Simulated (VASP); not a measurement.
Level of theory: PBE GGA, VASP's PBE PAW potentials (set 64) (plane waves; VASP).

Input for VASP

INCAR:
```
# general
SYSTEM  = ZrO2(111) slab
PREC    = Normal
ENCUT   = 450
LREAL   = F
LASPH   = T

# electronic loop
EDIFF   = 1E-5
NELM    = 100
NELMIN  = 4
ALGO    = Normal
LMAXMIX = 4

# smearing
ISMEAR  = 0
SIGMA   = 0.05

# functional
GGA     = PE

# ions
IBRION  = 2
NSW     = 50
ISIF    = 2
EDIFFG  = -0.03

# output
LWAVE   = T
LCHARG  = F

# other
LDIPOL  = T
IDIPOL  = 3
DIPOL   = 0.5 0.5 0.5
```

### POSCAR
```
ZrO2(111) slab
1
    3.6192623178    -0.0000000000    -0.0000000000
   -1.8096311589     3.1343729928     0.0000000000
    0.0000000000     0.0000000000    29.8592947341
O Zr
10 5
Direct
  0.0000000000   0.0000000000   0.2773220000
  0.6666670000   0.3333330000   0.3762900000
  0.3333330000   0.6666670000   0.3268060000
  0.3333330000   0.6666670000   0.4752580000
  0.0000000000   0.0000000000   0.4257740000
  0.0000000000   0.0000000000   0.5742260000
  0.6666670000   0.3333330000   0.5247420000
  0.6666670000   0.3333330000   0.6731940000
  0.3333330000   0.6666670000   0.6237100000
  0.0000000000   0.0000000000   0.7226780000
  0.6666670000   0.3333330000   0.3020640000
  0.3333330000   0.6666670000   0.4010320000
  0.0000000000   0.0000000000   0.5000000000
  0.6666670000   0.3333330000   0.5989680000
  0.3333330000   0.6666670000   0.6979360000
```

### KPOINTS
```
Automatic mesh
0
Gamma
6 6 1
0 0 0
```

POTCAR, in this order: O Zr_sv (PBE.64 set). Program: vasp_std.

The run wrote:

### OSZICAR
```
       N       E                     dE             d eps       ncg     rms          rms(c)
DAV:   1     0.125244979570E+04    0.12524E+04   -0.60561E+04  1104   0.140E+03
DAV:   2    -0.447205053944E+02   -0.12972E+04   -0.12703E+04  1304   0.432E+02
DAV:   3    -0.163699605194E+03   -0.11898E+03   -0.11823E+03  1224   0.125E+02
DAV:   4    -0.173797368025E+03   -0.10098E+02   -0.10086E+02  1872   0.298E+01
DAV:   5    -0.174651371168E+03   -0.85400E+00   -0.85395E+00  1456   0.547E+00    0.523E+01
DAV:   6    -0.141803752134E+03    0.32848E+02   -0.18470E+02  1248   0.524E+01    0.221E+01
DAV:   7    -0.141761082659E+03    0.42669E-01   -0.13707E+01  1392   0.139E+01    0.106E+01
DAV:   8    -0.141660404226E+03    0.10068E+00   -0.12172E+00  1320   0.494E+00    0.192E+00
DAV:   9    -0.141654483343E+03    0.59209E-02   -0.17662E-01  1392   0.191E+00    0.835E-01
DAV:  10    -0.141654973976E+03   -0.49063E-03   -0.27481E-02  1272   0.747E-01    0.239E-01
DAV:  11    -0.141654165676E+03    0.80830E-03   -0.69295E-03  1488   0.324E-01    0.112E-01
DAV:  12    -0.141653717999E+03    0.44768E-03   -0.13753E-03  1304   0.169E-01    0.634E-02
DAV:  13    -0.141653757188E+03   -0.39189E-04   -0.75691E-04  1224   0.809E-02    0.273E-02
DAV:  14    -0.141654135765E+03   -0.37858E-03   -0.15429E-04  1120   0.380E-02    0.200E-02
DAV:  15    -0.141654934274E+03   -0.79851E-03   -0.23848E-04   960   0.407E-02    0.102E-02
DAV:  16    -0.141655131294E+03   -0.19702E-03   -0.28026E-05   912   0.178E-02    0.612E-03
DAV:  17    -0.141655264341E+03   -0.13305E-03   -0.61401E-06   752   0.912E-03    0.375E-03
DAV:  18    -0.141655331942E+03   -0.67601E-04   -0.42902E-06   744   0.637E-03    0.257E-03
DAV:  19    -0.141655367605E+03   -0.35663E-04   -0.18536E-06   688   0.411E-03    0.200E-03
DAV:  20    -0.141655398562E+03   -0.30957E-04   -0.21111E-06   696   0.403E-03    0.169E-03
DAV:  21    -0.141655409891E+03   -0.11328E-04   -0.61018E-07   632   0.278E-03    0.140E-03
DAV:  22    -0.141655422533E+03   -0.12642E-04   -0.85190E-07   664   0.225E-03    0.137E-03
DAV:  23    -0.141655426860E+03   -0.43275E-05   -0.29652E-07   600   0.174E-03
   1 F= -.14165543E+03 E0= -.14165543E+03  d E =-.141655E+03
       N       E                     dE             d eps       ncg     rms          rms(c)
DAV:   1    -0.141666618061E+03   -0.11196E-01   -0.28374E+01  1008   0.268E+01    0.115E+00
DAV:   2    -0.141715974248E+03   -0.49356E-01   -0.78832E-01  1232   0.415E+00    0.784E-01
DAV:   3    -0.141711126319E+03    0.48479E-02   -0.38013E-02  1496   0.841E-01    0.460E-01
DAV:   4    -0.141708075606E+03    0.30507E-02   -0.15474E-02  1184   0.537E-01    0.165E-01
DAV:   5    -0.141707901413E+03    0.17419E-03   -0.32731E-03  1400   0.263E-01    0.748E-02
DAV:   6    -0.141708080396E+03   -0.17898E-03   -0.54981E-04  1256   0.919E-02    0.409E-02
DAV:   7    -0.141708238212E+03   -0.15782E-03   -0.10904E-04  1176   0.446E-02    0.227E-02
DAV:   8    -0.141708453471E+03   -0.21526E-03   -0.49876E-05   928   0.228E-02    0.120E-02
DAV:   9    -0.141708659834E+03   -0.20636E-03   -0.54396E-05   848   0.222E-02    0.793E-03
DAV:  10    -0.141708798585E+03   -0.13875E-03   -0.27851E-05   872   0.148E-02    0.656E-03
DAV:  11    -0.141708899016E+03   -0.10043E-03   -0.17152E-05   760   0.119E-02    0.298E-03
DAV:  12    -0.141708951544E+03   -0.52528E-04   -0.87811E-06   744   0.705E-03    0.292E-03
DAV:  13    -0.141708974044E+03   -0.22500E-04   -0.31459E-06   680   0.551E-03    0.173E-03
DAV:  14    -0.141708981929E+03   -0.78856E-05   -0.26632E-06   672   0.519E-03
   2 F= -.14170898E+03 E0= -.14170898E+03  d E =-.535551E-01
       N       E                     dE             d eps       ncg     rms          rms(c)
DAV:   1    -0.141710386612E+03   -0.14126E-02   -0.84019E-01  1008   0.451E+00    0.199E-01
DAV:   2    -0.141711722097E+03   -0.13355E-02   -0.21796E-02  1240   0.681E-01    0.149E-01
DAV:   3    -0.141711574929E+03    0.14717E-03   -0.10986E-03  1496   0.137E-01    0.915E-02
DAV:   4    -0.141711461937E+03    0.11299E-03   -0.51186E-04  1160   0.957E-02    0.280E-02
DAV:   5    -0.141711448473E+03    0.13464E-04   -0.10397E-04  1184   0.461E-02    0.126E-02
DAV:   6    -0.141711448777E+03   -0.30374E-06   -0.13818E-05   680   0.163E-02
   3 F= -.14171145E+03 E0= -.14171145E+03  d E =-.560219E-01
       N       E                     dE             d eps       ncg     rms          rms(c)
DAV:   1    -0.141716780894E+03   -0.53324E-02   -0.63936E+00  1008   0.992E+00    0.588E-01
DAV:   2    -0.141723679532E+03   -0.68986E-02   -0.98161E-02  1168   0.127E+00    0.325E-01
DAV:   3    -0.141722614378E+03    0.10652E-02   -0.76008E-03  1600   0.454E-01    0.174E-01
DAV:   4    -0.141722509579E+03    0.10480E-03   -0.17228E-03  1264   0.189E-01    0.502E-02
DAV:   5    -0.141722518433E+03   -0.88545E-05   -0.32305E-04  1200   0.812E-02    0.297E-02
DAV:   6    -0.141722510181E+03    0.82518E-05   -0.42710E-05  1040   0.333E-02
   4 F= -.14172251E+03 E0= -.14172251E+03  d E =-.110614E-01
       N       E                     dE             d eps       ncg     rms          rms(c)
DAV:   1    -0.141722523196E+03   -0.47625E-05   -0.28589E-02  1008   0.668E-01    0.413E-02
DAV:   2    -0.141722558847E+03   -0.35652E-04   -0.47143E-04  1160   0.885E-02    0.226E-02
DAV:   3    -0.141722555563E+03    0.32848E-05   -0.37477E-05  1144   0.344E-02    0.123E-02
DAV:   4    -0.141722556370E+03   -0.80694E-06   -0.78262E-06   672   0.136E-02
   5 F= -.14172256E+03 E0= -.14172256E+03  d E =-.111076E-01
       N       E                     dE             d eps       ncg     rms          rms(c)
DAV:   1    -0.141722957483E+03   -0.40192E-03   -0.43728E-01  1008   0.308E+00    0.143E-01
DAV:   2    -0.141723054852E+03   -0.97370E-04   -0.76686E-03  1208   0.522E-01    0.812E-02
DAV:   3    -0.141722925878E+03    0.12897E-03   -0.12947E-03  1352   0.243E-01    0.560E-02
DAV:   4    -0.141722909638E+03    0.16240E-04   -0.29455E-04  1384   0.732E-02    0.309E-02
DAV:   5    -0.141722896766E+03    0.12872E-04   -0.67197E-05  1136   0.628E-02    0.769E-03
DAV:   6    -0.141722899641E+03   -0.28746E-05   -0.28707E-05   920   0.230E-02
   6 F= -.14172290E+03 E0= -.14172290E+03  d E =-.343271E-03
       N       E                     dE             d eps       ncg     rms          rms(c)
DAV:   1    -0.141723081072E+03   -0.18431E-03   -0.60091E-02  1008   0.114E+00    0.541E-02
DAV:   2    -0.141723097517E+03   -0.16444E-04   -0.10583E-03  1208   0.192E-01    0.303E-02
DAV:   3    -0.141723083528E+03    0.13988E-04   -0.18153E-04  1208   0.878E-02    0.212E-02
DAV:   4    -0.141723081609E+03    0.19192E-05   -0.39187E-05  1080   0.265E-02
   7 F= -.14172308E+03 E0= -.14172308E+03  d E =-.525240E-03
       N       E                     dE             d eps       ncg     rms          rms(c)
DAV:   1    -0.141723187879E+03   -0.10435E-03   -0.14201E-01  1008   0.167E+00    0.740E-02
DAV:   2    -0.141723429614E+03   -0.24174E-03   -0.27139E-03  1120   0.217E-01    0.442E-02
DAV:   3    -0.141723414340E+03    0.15274E-04   -0.12711E-04  1360   0.497E-02    0.252E-02
DAV:   4    -0.141723410105E+03    0.42347E-05   -0.60178E-05  1040   0.367E-02
   8 F= -.14172341E+03 E0= -.14172341E+03  d E =-.328496E-03
```

### OUTCAR
```
------------------------ aborting loop because EDIFF is reached ----------------------------------------
  FORCE on cell =-STRESS in cart. coord.  units (eV):
  Direction    XX          YY          ZZ          XY          YZ          ZX
  --------------------------------------------------------------------------------------
  Total       -8.8492512     -8.8492505     -1.9467243      0.0000000      0.0000000      0.0000000
  in kB      -41.8568768    -41.8568737     -9.2079883      0.0000000      0.0000000      0.0000000
  external PRESSURE =     -30.9739129 kB  Pullay stress =       0.0000000 kB
  volume of cell :      338.73
      direct lattice vectors                 reciprocal lattice vectors
     3.619262318  0.000000000  0.000000000     0.276299398  0.159521538  0.000000000
    -1.809631159  3.134372993  0.000000000     0.000000000  0.319043076  0.000000000
     0.000000000  0.000000000 29.859294734     0.000000000  0.000000000  0.033490409
 POSITION                                       TOTAL-FORCE (eV/Angst)
 -----------------------------------------------------------------------------------
     -0.00000      0.00000      8.25801         0.000000      0.000000      0.020912
      1.80963      1.04479     11.21164        -0.000000     -0.000000      0.004353
     -0.00000      2.08958      9.79402        -0.000000      0.000000     -0.000556
     -0.00000      2.08958     14.19089        -0.000000      0.000000     -0.004970
     -1.80963      3.13437     12.70081         0.000000      0.000000      0.006844
     -0.00000      0.00000     17.15849         0.000000      0.000000     -0.006844
      1.80963      1.04479     15.66840        -0.000000      0.000000      0.004970
      1.80963      1.04479     20.06527        -0.000000     -0.000000      0.000556
     -0.00000      2.08958     18.64765        -0.000000      0.000000     -0.004353
      0.00000      0.00000     21.60128         0.000000     -0.000000     -0.020912
      1.80963      1.04479      9.05286         0.000000     -0.000000      0.012605
     -0.00000      2.08958     11.96073         0.000000      0.000000     -0.024843
      0.00000      0.00000     14.92965         0.000000      0.000000      0.000000
      1.80963      1.04479     17.89857         0.000000     -0.000000      0.024843
     -0.00000      2.08958     20.80644        -0.000000      0.000000     -0.012605
 -----------------------------------------------------------------------------------
    total drift:                               -0.000000      0.000000      0.000000
  FREE ENERGIE OF THE ION-ELECTRON SYSTEM (eV)
  ---------------------------------------------------
  free  energy   TOTEN  =      -141.7234101054 eV

  energy  without entropy=     -141.7234101054  energy(sigma->0) =     -141.72341011

 reached required accuracy - stopping structural energy minimisation
```
(Selected blocks of OUTCAR.)

**CONTCAR**
```
ZrO2(111) slab
   1.00000000000000
     3.6192623178000001    0.0000000000000000    0.0000000000000000
    -1.8096311589000000    3.1343729927999999    0.0000000000000000
     0.0000000000000000    0.0000000000000000   29.8592947341000006
  O               Zr
    10     5
Direct
     0.0000000000000000    0.0000000000000000    0.2765642137534171
     0.6666669999999968    0.3333330000000032    0.3754825217916568
     0.3333330000000032    0.6666669999999968    0.3280057359500166
     0.3333330000000032    0.6666669999999968    0.4752588377929752
     0.0000000000000000    1.0000000000000000    0.4253552917622853
     0.0000000000000000    0.0000000000000000    0.5746447082377145
     0.6666669999999968    0.3333330000000032    0.5247411622070247
     0.6666669999999968    0.3333330000000032    0.6719942640499833
     0.3333330000000032    0.6666669999999968    0.6245174782083432
     0.0000000000000000    0.0000000000000000    0.7234357862465828
     0.6666669999999968    0.3333330000000032    0.3031838252516363
     0.3333330000000032    0.6666669999999968    0.4005697274902655
     0.0000000000000000    0.0000000000000000    0.5000000000000000
     0.6666669999999968    0.3333330000000032    0.5994302725097347
     0.3333330000000032    0.6666669999999968    0.6968161747483639
```

At this cut-off the stress carries a Pulay error, which pulls relaxed volumes low.

The cell is a thin slab with vacuum, built from ZrO2 (fluorite, the high-temperature cubic form, which is unstable at 0 K; the monoclinic form is the stable one): (111) face.
